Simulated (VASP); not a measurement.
```xyz
3
Lattice="1.5093 -2.6142 0.0000 1.5093 2.6142 0.0000 0.0000 0.0000 3.3083" Properties=species:S:1:pos:R:3 pbc="T T T"
Al     1.5093    -2.6142     0.0000
B      1.5093     0.8714     1.6542
B      1.5093    -0.8714     1.6542
```

Method: revPBE GGA, VASP's PBE PAW potentials (set 64) (plane waves; VASP). Numerical set-up: 520 eV cut-off, 13×13×10 Γ-centred mesh, tetrahedra with Blöchl corrections, potentials Al B.

The cores are frozen, which limits the accuracy of field gradients.

Question: Give the principal components of the electric field gradient (V/Å²) and the asymmetry η at each nucleus.

Answer: 
```
atom   Vxx   Vyy   Vzz     η
----  ----  ----  ----  ----
Al1   -0.2  -0.2   0.5     -
B2    -6.1  -6.1  12.3  0.00
B3    -6.1  -6.1  12.3  0.00
```

The compound is AlB2 in the AlB2 type structure. It was relaxed first.
